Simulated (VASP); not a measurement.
Calculation: LDA (Ceperley-Alder, Perdew-Zunger) with spin-orbit coupling, VASP's LDA PAW potentials (set 64) (plane waves; VASP).

VASP ran on this input.

**INCAR**
```
# general
SYSTEM         =  NiSe
PREC           =  Accurate
ENCUT          =  300
LREAL          =  .FALSE.
LASPH          =  .TRUE.

# electronic loop
EDIFF          =  1E-6
NELM           =  100
ALGO           =  Normal
LMAXMIX        =  4

# smearing
ISMEAR         =  -1
SIGMA          =  0.136

# functional
GGA_COMPAT     =  .FALSE.

# spin
MAGMOM         =  0.0 0.0 0.0 0.0 0.0 0.0 0.0 0.0 0.0 0.0 0.0 0.0 0.0 0.0 0.0 0.0 0.0 0.0
LSORBIT        =  .TRUE.
LNONCOLLINEAR  =  .TRUE.

# ions
ISIF           =  2

# output
LWAVE          =  .FALSE.
LCHARG         =  .FALSE.
LORBIT         =  11
```

KPOINTS:
```
Automatic mesh
0
Gamma
5 5 5
0 0 0
```

### POSCAR
```
NiSe
1.0
  4.9729300000   2.8711220000   1.1053230000
 -4.9729300000   2.8711220000   1.1053230000
  0.0000000000  -5.7422450000   1.1053230000
Ni Se
3 3
Cart
 -1.2698128108  -0.7331276399   3.0098387419
  1.2698128108  -0.7331276399   3.0098387419
 -0.0000000000   1.4662525567   3.0098387419
  1.6845303082   0.9725635909   1.2876681353
 -1.6845303082   0.9725635909   1.2876681353
  0.0000000000  -1.9451283467   1.2876681353
```

POTCAR, in this order: Ni Se (LDA.64 set). Program: vasp_ncl.

The resulting files:

**OUTCAR**
```
 ion  position               nearest neighbor table
   1  0.737  0.993  0.993-   5 2.37   6 2.37   4 2.38   6 2.46   5 2.46   3 2.54   2 2.54
   2  0.993  0.737  0.993-   4 2.37   6 2.37   5 2.38   6 2.46   4 2.46   3 2.54   1 2.54
   3  0.993  0.993  0.737-   4 2.37   5 2.37   6 2.38   4 2.46   5 2.46   2 2.54   1 2.54
   4  0.614  0.275  0.275-   2 2.37   3 2.37   1 2.38   3 2.46   2 2.46
   5  0.275  0.614  0.275-   1 2.37   3 2.37   2 2.38   3 2.46   1 2.46
   6  0.275  0.275  0.614-   2 2.37   1 2.37   3 2.38   1 2.46   2 2.46
  LATTYP: Found a trigonal (rhomboedric) cell.
 ALAT       =     5.8476590679
 COS(alpha) =    -0.4464072442
 Subroutine PRICEL returns:
 Original cell was already a primitive cell.
 Subroutine GETGRP returns: Found  6 space group operations
The static configuration has the point symmetry C_3v.
The dynamic configuration has the point symmetry C_3v.
The overall configuration has the point symmetry C_3v.
 Subroutine INISYM returns: Found  6 space group operations
 Subroutine IBZKPT returns following result:
 Found     35 irreducible k-points:

 Following reciprocal coordinates:
            Coordinates               Weight
  0.000000  0.000000  0.000000      1.000000
  0.200000  0.000000  0.000000      3.000000
 -0.200000 -0.000000  0.000000      3.000000
  0.400000  0.000000 -0.000000      3.000000
 -0.400000  0.000000  0.000000      3.000000
  0.200000  0.200000  0.000000      3.000000
 -0.200000 -0.200000  0.000000      3.000000
  0.400000  0.200000 -0.000000      6.000000
 -0.400000 -0.200000  0.000000      6.000000
 -0.400000  0.200000  0.000000      6.000000
  0.400000 -0.200000  0.000000      6.000000
 -0.200000  0.200000  0.000000      6.000000
  0.400000  0.400000 -0.000000      3.000000
 -0.400000 -0.400000  0.000000      3.000000
 -0.400000  0.400000  0.000000      6.000000
  0.200000  0.200000  0.200000      1.000000
 -0.200000 -0.200000 -0.200000      1.000000
  0.400000  0.200000  0.200000      3.000000
 -0.400000 -0.200000 -0.200000      3.000000
 -0.400000  0.200000  0.200000      3.000000
  0.400000 -0.200000 -0.200000      3.000000
 -0.200000  0.200000  0.200000      3.000000
  0.200000 -0.200000 -0.200000      3.000000
  0.400000  0.400000  0.200000      3.000000
 -0.400000 -0.400000 -0.200000      3.000000
 -0.400000  0.400000  0.200000      6.000000
  0.400000 -0.400000 -0.200000      6.000000
 -0.200000  0.400000  0.200000      6.000000
  0.200000 -0.400000 -0.200000      6.000000
 -0.400000 -0.400000  0.200000      3.000000
  0.400000  0.400000 -0.200000      3.000000
  0.400000  0.400000  0.400000      1.000000
 -0.400000 -0.400000 -0.400000      1.000000
 -0.400000  0.400000  0.400000      3.000000
  0.400000 -0.400000 -0.400000      3.000000
   k-points           NKPTS =     35   k-points in BZ     NKDIM =     35   number of bands    NBANDS=     56
   number of dos      NEDOS =    301   number of ions     NIONS =      6
   total plane-waves  NPLWV =  46656
   dimension x,y,z NGX =    36 NGY =   36 NGZ =   36
   dimension x,y,z NGXF=    72 NGYF=   72 NGZF=   72
   ions per type =               3   3
   PREC   = accura    normal or accurate (medium, high low for compatibility)
   ISTART =      0    job   : 0-new  1-cont  2-samecut
   ICHARG =      2    charge: 1-file 2-atom 10-const
   ISPIN  =      1    spin polarized calculation?
   LNONCOLLINEAR =      T non collinear calculations
   LSORBIT =      T    spin-orbit coupling
   INIWAV =      1    electr: 0-lowe 1-rand  2-diag
   ENCUT  =  300.0 eV  22.05 Ry    4.70 a.u.   8.26  8.26  8.26*2*pi/ulx,y,z
   NELM   =    100;   NELMIN=  2; NELMDL= -5     # of ELM steps
   EDIFF  = 0.1E-05   stopping-criterion for ELM
   LREAL  =      F    real-space projection
   NLSPLINE    = F    spline interpolate recip. space projectors
...
```

**OSZICAR**
```
       N       E                     dE             d eps       ncg     rms          rms(c)
DAV:   1     0.313555296953E+03    0.31356E+03   -0.14783E+04  3920   0.126E+03
DAV:   2     0.194643364113E+01   -0.31161E+03   -0.30217E+03  3944   0.348E+02
DAV:   3    -0.353663733663E+02   -0.37313E+02   -0.35375E+02  4800   0.133E+02
DAV:   4    -0.372586250138E+02   -0.18923E+01   -0.18741E+01  4440   0.301E+01
DAV:   5    -0.373220813548E+02   -0.63456E-01   -0.63425E-01  4824   0.525E+00    0.184E+01
DAV:   6    -0.404542900521E+02   -0.31322E+01   -0.58286E+01  4968   0.116E+02    0.236E+01
DAV:   7    -0.342594399256E+02    0.61949E+01   -0.18366E+01  4440   0.857E+01    0.512E+00
DAV:   8    -0.346189969336E+02   -0.35956E+00   -0.50684E+00  4760   0.128E+01    0.339E+00
DAV:   9    -0.345022144476E+02    0.11678E+00   -0.31918E-01  4856   0.871E+00    0.106E+00
DAV:  10    -0.344935815174E+02    0.86329E-02   -0.44351E-02  5016   0.131E+00    0.585E-01
DAV:  11    -0.344900269486E+02    0.35546E-02   -0.71102E-03  5616   0.661E-01    0.222E-01
DAV:  12    -0.344897043877E+02    0.32256E-03   -0.13123E-03  5464   0.365E-01    0.524E-02
DAV:  13    -0.344897168703E+02   -0.12483E-04   -0.23788E-04  5240   0.137E-01    0.251E-02
DAV:  14    -0.344897114662E+02    0.54041E-05   -0.28547E-05  4392   0.699E-02    0.114E-02
DAV:  15    -0.344897116980E+02   -0.23180E-06   -0.55344E-06  4512   0.146E-02
   1 F= -.34489712E+02 E0= -.34385752E+02  d E =-.207919E+00  mag=    -0.0000    -0.0000    -0.0000
```

**OUTCAR**
```
------------------------ aborting loop because EDIFF is reached ----------------------------------------
  FORCE on cell =-STRESS in cart. coord.  units (eV):
  Direction    XX          YY          ZZ          XY          YZ          ZX
  --------------------------------------------------------------------------------------
  Total       -4.0287642     -4.0287638     -3.5783205     -0.0000000      0.0000011      0.0000000
  in kB      -68.1675888    -68.1675821    -60.5459813     -0.0000000      0.0000183      0.0000000
  external PRESSURE =     -65.6270508 kB  Pullay stress =       0.0000000 kB
  volume of cell :       94.69
      direct lattice vectors                 reciprocal lattice vectors
     4.972930000  2.871122000  1.105323000     0.100544347  0.058049309  0.301570991
    -4.972930000  2.871122000  1.105323000    -0.100544347  0.058049309  0.301570991
     0.000000000 -5.742245000  1.105323000     0.000000000 -0.116098617  0.301570939
  FREE ENERGIE OF THE ION-ELECTRON SYSTEM (eV)
  ---------------------------------------------------
  free  energy   TOTEN  =       -34.4897116980 eV

  energy  without entropy=      -34.2817929645  energy(sigma->0) =      -34.38575233

 total charge

# of ion       s       p       d       tot
------------------------------------------
    1        0.423   0.494   8.422   9.339
    2        0.423   0.494   8.422   9.339
    3        0.423   0.494   8.422   9.339
    4        1.469   2.275   0.085   3.829
    5        1.469   2.275   0.085   3.829
    6        1.469   2.275   0.085   3.829
--------------------------------------------------
tot          5.677   8.307  25.519  39.503

 magnetization (x)

# of ion       s       p       d       tot
------------------------------------------
    1       -0.000  -0.000  -0.000  -0.000
    2       -0.000  -0.000  -0.000  -0.000
    3        0.000   0.000   0.000   0.000
    4       -0.000  -0.000  -0.000  -0.000
    5       -0.000  -0.000  -0.000  -0.000
    6        0.000   0.000   0.000   0.000
--------------------------------------------------
tot         -0.000   0.000   0.000   0.000

 magnetization (y)

# of ion       s       p       d       tot
------------------------------------------
    1        0.000   0.000   0.000   0.000
    2       -0.000  -0.000  -0.000  -0.000
    3        0.000   0.000   0.000   0.000
    4        0.000   0.000   0.000   0.000
    5       -0.000  -0.000  -0.000  -0.000
    6        0.000   0.000   0.000   0.000
--------------------------------------------------
tot          0.000   0.000   0.000   0.000

 magnetization (z)

# of ion       s       p       d       tot
------------------------------------------
    1       -0.000   0.000  -0.000  -0.000
    2        0.000  -0.000   0.000  -0.000
    3        0.000   0.000   0.000   0.000
    4        0.000   0.000   0.000   0.000
    5       -0.000  -0.000  -0.000  -0.000
    6        0.000   0.000   0.000   0.000
--------------------------------------------------
tot          0.000   0.000  -0.000  -0.000

 Ion:    1  E_soc:     -0.0162010

 Ion:    2  E_soc:     -0.0162010

 Ion:    3  E_soc:     -0.0162010

 Ion:    4  E_soc:     -0.0415208

 Ion:    5  E_soc:     -0.0415208

 Ion:    6  E_soc:     -0.0415208
```
(Selected blocks of OUTCAR.)

At this cut-off the stress carries a Pulay error, which pulls relaxed volumes low.

The structure comes from a computed database's NiSe entry (R3m); how it stands against other phases isn't given here. The cell was not relaxed at this level. The k-mesh is coarse (spacing up to 0.41 per Å, 2π included), so the numbers may not be converged in it. The run is one of a series of settings (GGA_COMPAT = .FALSE., LNONCOLLINEAR = .TRUE., LSORBIT = .TRUE., MAGMOM = 0.0 0.0 0.0 0.0 0.0 0.0 0.0 0.0 0.0 0.0 0.0 0.0 0.0 0.0 0.0 0.0 0.0 0.0, program vasp_ncl against the base run), some of them coarse on purpose.
